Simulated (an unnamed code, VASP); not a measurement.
## Ge: VASP beside the unnamed code

Aim: how closely do two programs agree when they are given the same cell, functional and k mesh? The cell is taken from a series of runs on this material, whose earlier steps may have relaxed, scaled, displaced or heated it; both programs get it as it stands.

Method: plane waves, with VASP 6.6.1 beside it; PBEsol, in the unnamed code.

### Step 1. Starting point

The structure is cubic, space group Fd-3m (No. 227). The conventional cell has a = 5.676 Å, b = 5.676 Å, c = 5.676 Å, α = 90.00°, β = 90.00°, γ = 90.00°. Nearest to Ge lie 4 Ge at 2.46 Å.

### Step 2. The unnamed code: relaxation of cell and atoms, PBEsol, pair 1

The unnamed code runs on its PAW soft_1 files.

The relaxed volume is the usual yardstick between codes: in a stiff, nearly cubic crystal its relative difference is about their pressure difference at one cell divided by the bulk modulus.

Input file input.yaml:

```yaml
crystal:
  lattice:
    - [5.6761745443, 0.0, 0.0]
    - [0.0, 5.6761745443, 0.0]
    - [0.0, 0.0, 5.6761745443]
  atoms:
    - { symbol: Ge, position: [0.0, 0.0, 0.0] }
    - { symbol: Ge, position: [0.5, 0.5, 0.0] }
    - { symbol: Ge, position: [0.5, 0.0, 0.5] }
    - { symbol: Ge, position: [0.0, 0.5, 0.5] }
    - { symbol: Ge, position: [0.25, 0.25, 0.25] }
    - { symbol: Ge, position: [0.75, 0.75, 0.25] }
    - { symbol: Ge, position: [0.75, 0.25, 0.75] }
    - { symbol: Ge, position: [0.25, 0.75, 0.75] }
kpoints:
  mp_grid: { grid: [6, 6, 6] }
hamiltonian:
  xc: pbesol
  pseudopotentials: { kind: paw, paw: { folder: soft_1 }, xc_functional: pbe }
scf:
  occupations: { method: gaussian, width: 0.02 }
output:
  forces: true
  stress: true
  eigenvalues: true
relax:
  adjacent_minimum: "off"
  f_tol: 0.001
  max_steps: 60
  cell: { stress_tol: 0.01 }
```

Started as:

```bash
> dft run input.yaml --threads 8 --pin off --max-ram 16384MiB --backend cpu --events-out ev --progress --plain --runs-dir out
```

Numbers of over 12 decimals in the logs are rounded to 6 here.

The log of the run:

```text
Engine: dft, aarch64-unknown-linux-gnu
Pseudopotentials: kind: paw
Pseudopotential: Ge, paw, valence charge 14, recommended cutoff 420 eV (normal), soft_1/Ge.paw
Functional definition: PBEsol
  exchange = pbesol_x
  correlation = pbesol_c
Crystal: 8 atoms, lattice volume = 182.880 Å³
Basis set: ecut = 420 eV, 3575 PW (Γ), exchange–correlation on 80×80×80 points (8 copies of the dense FFT grid, shifted against one another)
Bands: 68, of which v1, the nominal top of the filled ones, is band 56 counted from 1 (55 counted from 0)
Symmetry: 192 space group operations
Space group: Fd-3m (ITA 227), of the structure as read, at distance tolerance 5.7e-5 Å
k-points: 20 of 216
Non-local potential: Ge, projectors of the file, l = 0: 2, l = 1: 2, l = 2: 3, l = 3: 1
PAW form: soft (Blöchl's): semilocal exchange-correlation on the pseudo side does not see the compensation charge
PAW frozen core: Ge, regenerated for the run's functional, and the local potential with it (the file was generated under x = pbe(κ = 0.804, μ = 0.219515), c = pbe(β = 0.066725))
PAW one-centre angular grid: Ge, 590 points (default); XC on 64 Gauss nodes
Initial density: superposition of atomic densities (chi_scale 0.1, normalization cell)
Initial wavefunctions: pseudopotential atomic-orbital guess
Functional: x = pbesol(κ = 0.804, μ = 0.123457), c = pbesol(β = 0.046)
SCF iter   1: F=—  HF=-34028.304865 eV  |F-HF|=—  |Δ(HF+E_count)|=         —  Δρ=3.49e-2  dr2=1.77e0  ethr=3.10e-3  ⟨swp⟩=6.0  Hψ=4533  notcnv=0  defer=4
preconditioner: auto → Resta (q_TF=auto, 2.514 Å⁻¹)  ε∞=2.7  [insulator: Δε(μ)=0.177 eV  Ē_g=22.413 eV  σ=0.020 eV  W_gap=0.67  n_scr=56 (ndim 8)  ℏωp=29.1 eV  f_vac=0.000  D(μ)=0.71/eV (n_scr^D=0)  ε∞_Penn≈2.7]
SCF iter   2: F=—  HF=-34028.128379 eV  |F-HF|=—  |Δ(HF+E_count)|=   1.76e-1  Δρ=2.04e-2  dr2=6.43e-1  ethr=1.58e-3  ⟨swp⟩=1.9  Hψ=1649  notcnv=0  defer=74
SCF iter   3: F=—  HF=-34028.021728 eV  |F-HF|=—  |Δ(HF+E_count)|=   1.07e-1  Δρ=1.63e-3  dr2=3.78e-3  ethr=5.74e-4  ⟨swp⟩=2.1  Hψ=1678  notcnv=0  defer=124
SCF iter   4: F=—  HF=-34028.022130 eV  |F-HF|=—  |Δ(HF+E_count)|=   4.02e-4  Δρ=1.02e-3  dr2=1.62e-3  ethr=3.37e-6  ⟨swp⟩=2.0  Hψ=2463  notcnv=0  defer=124
SCF iter   5: F=—  HF=-34028.023530 eV  |F-HF|=—  |Δ(HF+E_count)|=   1.40e-3  Δρ=2.35e-4  dr2=1.49e-4  ethr=1.45e-6  ⟨swp⟩=2.0  Hψ=2466  notcnv=0  defer=124
SCF iter   6: F=—  HF=-34028.023715 eV  |F-HF|=—  |Δ(HF+E_count)|=   1.85e-4  Δρ=5.05e-5  dr2=7.58e-6  ethr=1.33e-7  ⟨swp⟩=2.0  Hψ=1557  notcnv=0  defer=124
SCF iter   7: F=—  HF=-34028.023703 eV  |F-HF|=—  |Δ(HF+E_count)|=   1.13e-5  Δρ=5.91e-6  dr2=8.67e-8  ethr=8.93e-11  ⟨swp⟩=10.2  Hψ=6686  notcnv=0
SCF iter   8: F=-34028.023703 eV  HF=-34028.023703 eV  |F-HF|=4.51e-10  |Δ(HF+E_count)|=   1.85e-7  Δρ=4.26e-7  dr2=3.99e-10  ethr=7.74e-11  ⟨swp⟩=2.2  Hψ=4165  notcnv=0
SCF 1 converged in 8 iterations: F = -34028.023703 eV  dr2 = 3.99e-10
  greatest PAW one-centre occupation: 0.998 electrons in one spin orbital (limit 2), on the Ge atom at site 7 (counted from 0), in its partial waves of l = 2
relax step   1: F+E_penalty+E_count = -34028.02370348 eV  Δ(F+E_penalty+E_count) = +0.000e0 eV  max|allowed force component| = 7.373e-18 eV/Å  Δτ_max = 0.0000 Å  P = +0.002 GPa  Ω = 182.880 Å³  (8 SCF iters, dr2 threshold 1.00e-7 eV, accepted)
Initial density: handed on by an earlier stage of this run
Initial wavefunctions: pseudopotential atomic-orbital guess (no wavefunctions were taken with the density)
iter 1 solved again at ethr=1.77e-7 eV; its pass at ethr=3.10e-3 eV (dr2=1.98e-4 eV) is discarded
SCF iter   1: F=—  HF=-34028.023699 eV  |F-HF|=—  |Δ(HF+E_count)|=         —  Δρ=5.36e-7  dr2=3.64e-10  ethr=1.77e-7  ⟨swp⟩=3.0  Hψ=7764  notcnv=0
eigensolver tolerance schedule: the retry pair's looser diagonalisation over-reported the residual by 544909.71 of it (diagonalisation noise at an unbounded share of the residual, at the tolerance the schedule requests for it); recorded, not acted on — ethr = c·dr2/N_el stays at c = 1.0e-1
preconditioner: auto → Resta (q_TF=auto, 2.514 Å⁻¹)  ε∞=2.7  [insulator: Δε(μ)=0.088 eV  Ē_g=22.547 eV  σ=0.020 eV  W_gap=0.67  n_scr=56 (ndim 8)  ℏωp=29.1 eV  f_vac=0.065  D(μ)=0.71/eV (n_scr^D=0)  ε∞_Penn≈2.7]
SCF iter   2: F=—  HF=-34028.023703 eV  |F-HF|=—  |Δ(HF+E_count)|=   4.89e-6  Δρ=7.24e-7  dr2=5.77e-10  ethr=1.00e-12  ⟨swp⟩=3.1  Hψ=3605  notcnv=0
SCF iter   3: F=—  HF=-34028.023703 eV  |F-HF|=—  |Δ(HF+E_count)|=  2.18e-10  Δρ=4.31e-7  dr2=2.30e-10  ethr=1.00e-12  ⟨swp⟩=3.0  Hψ=2270  notcnv=0
SCF iter   4: F=—  HF=-34028.023703 eV  |F-HF|=—  |Δ(HF+E_count)|=  2.55e-10  Δρ=3.92e-7  dr2=1.14e-10  ethr=1.00e-12  ⟨swp⟩=2.0  Hψ=2481  notcnv=0
SCF iter   5: F=—  HF=-34028.023703 eV  |F-HF|=—  |Δ(HF+E_count)|=  1.09e-10  Δρ=2.03e-7  dr2=2.84e-11  ethr=1.00e-12  ⟨swp⟩=1.0  Hψ=1360  notcnv=0
SCF iter   6: F=—  HF=-34028.023703 eV  |F-HF|=—  |Δ(HF+E_count)|=  2.18e-11  Δρ=6.46e-8  dr2=2.67e-12  ethr=1.00e-12  ⟨swp⟩=5.5  Hψ=5903  notcnv=0
SCF iter   7: F=-34028.023703 eV  HF=-34028.023703 eV  |F-HF|=1.46e-11  |Δ(HF+E_count)|=  7.28e-12  Δρ=1.56e-8  dr2=1.50e-13  ethr=1.00e-12  ⟨swp⟩=4.0  Hψ=4766  notcnv=0
SCF 2 converged in 7 iterations: F = -34028.023703 eV  dr2 = 1.50e-13
relax step   2: F+E_penalty+E_count = -34028.02370348 eV  Δ(F+E_penalty+E_count) = -1.164e-10 eV  max|allowed force component| = 1.041e-17 eV/Å  Δτ_max = 0.0000 Å  P = +0.002 GPa  Ω = 182.880 Å³  stress off target by 2.04e-3 GPa  SCF on the basis re-selected at this cell (its energy is not comparable with the rows above)  (7 SCF iters)
basis re-selected at this cell: Δ(F+E_penalty+E_count) = -1.164e-10 eV, ΔP = -0.000 GPa vs the last step (what re-selecting the basis moved, of the pressure what is left beyond the Pulay correction that the steps carried, after the strain that the cell walked since its last selection, with what the two solves' SCF thresholds leave and, on support functions, any second-order correction that the steps lacked; it is no  [...]
SCF converged after 7 iterations
Free energy (F): -34028.023703 eV
Harris-Foulkes:  -34028.023703 eV  (|F-HF|=1.46e-11)
Internal energy: -34028.023561 eV  (E = F + TS)
E sigma→0 (E₀):  -34028.023632 eV
Entropy (-TS):   -0.000143 eV (-0.018 meV/atom)
Fermi energy:    8.287819 eV
--- Per-component energies (eV) ---
  E_band       = -1227.178942
  E_kinetic    = 742.394416
  E_local      = -18072.277139  (includes V_loc(G=0)·N_el)
  E_nonlocal   = 1754.855176
  E_hartree    = 8600.868692
  E_xc         = -568.553177
  E_vxc        = -521.022326  (∫ρ·V_xc dr)
  E_paw        = -15778.873004  (= ΣΔE_a)
  E_vpaw       = -2332.866711  (= ΣTr[D̂ρ^β])
  E_aug_tail   = 0.000203  (compensation charges beyond the density's cutoff)
  E_ewald      = -10713.782230
  E_core_change = 7.343502  (= ΣΔE_core)
  E_smearing   = -0.000143  (= −TS)
  E_closure    = 0.000000  (closes the sum)
  Σ components = -34028.023703   (vs F -34028.023703, Δ=0.00e0)
--- Forces (eV/Å), atoms counted from 1 ---
  atom   1  Ge     0.00000000     0.00000000     0.00000000
  atom   2  Ge    -0.00000000     0.00000000    -0.00000000
  atom   3  Ge     0.00000000    -0.00000000    -0.00000000
  atom   4  Ge     0.00000000     0.00000000     0.00000000
  atom   5  Ge     0.00000000     0.00000000     0.00000000
  atom   6  Ge    -0.00000000    -0.00000000    -0.00000000
  atom   7  Ge     0.00000000    -0.00000000     0.00000000
  atom   8  Ge     0.00000000    -0.00000000     0.00000000
  max |Σ_I F_I| component: 2.08e-17 eV/Å
--- Stress (GPa, compression-positive) ---
        0.002037      -0.000000      -0.000000
        0.000000       0.002037       0.000000
       -0.000000       0.000000       0.002037
  P = ⅓ Tr σ = 0.0020 GPa (0.020 kbar)
--- Band table (eV; the first three rows and the last of 20) ---
  k-point 0: bands = [... 52 lower, 5.2289, 8.1779, 8.2817, 8.2817, 8.2817, 8.9559, 8.9559, 8.9559, ... 8 higher]
  k-point 1: bands = [... 52 lower, 5.3465, 6.6398, 7.8158, 7.8158, 8.7716, 9.4314, 9.5295, 9.5295, ... 8 higher]
  k-point 2: bands = [... 52 lower, 5.6948, 5.6948, 7.0010, 7.0010, 8.8709, 9.8014, 10.1645, 10.9044, ... 8 higher]
  k-point 19: bands = [... 52 lower, 6.8887, 6.8887, 6.8887, 6.8887, 8.3699, 8.3699, 8.3699, 8.3699, ... 8 higher]
--- Relaxed structure (1 steps of the walk, 1 accepted, 1 SCFs on fresh bases) ---
  F+E_penalty+E_count = -34028.02370348 eV   max|allowed force component| = 1.041e-17 eV/Å   (the final SCF, on the basis selected at the relaxed cell)
  cell:  # Å, volume = 182.8804 Å³
    - [5.6761745443, 0.0, 0.0]
    - [0.0, 5.6761745443, 0.0]
    - [0.0, 0.0, 5.6761745443]
  atoms:
    - { symbol: Ge, position: [0.0, 0.0, 0.0] }
    - { symbol: Ge, position: [0.5, 0.5, 0.0] }
    - { symbol: Ge, position: [0.5, 0.0, 0.5] }
    - { symbol: Ge, position: [0.0, 0.5, 0.5] }
    - { symbol: Ge, position: [0.25, 0.25, 0.25] }
    - { symbol: Ge, position: [0.75, 0.75, 0.25] }
    - { symbol: Ge, position: [0.75, 0.25, 0.75] }
    - { symbol: Ge, position: [0.25, 0.75, 0.75] }
```

Elapsed: 11 s, on 8 threads of Arm Neoverse N1, shared host; peak memory 0.9 GiB.

(Continued in part 2 of 2.)

[Lines on the potential files, build, host, timing and source positions are cut from VASP's logs without a mark.]

[Logs are printed without paths, hosts, clocks, repeated set-up lines and the standing remarks that a program may print on its own settings, such as how far it seeks lower states.]

[Hosts, paths, dates, database ids (printed as entryN), source tags and the programs' standing remarks are cut or masked in the printed files.]

[VASP runs that did not converge can be left out without a line of their own.]
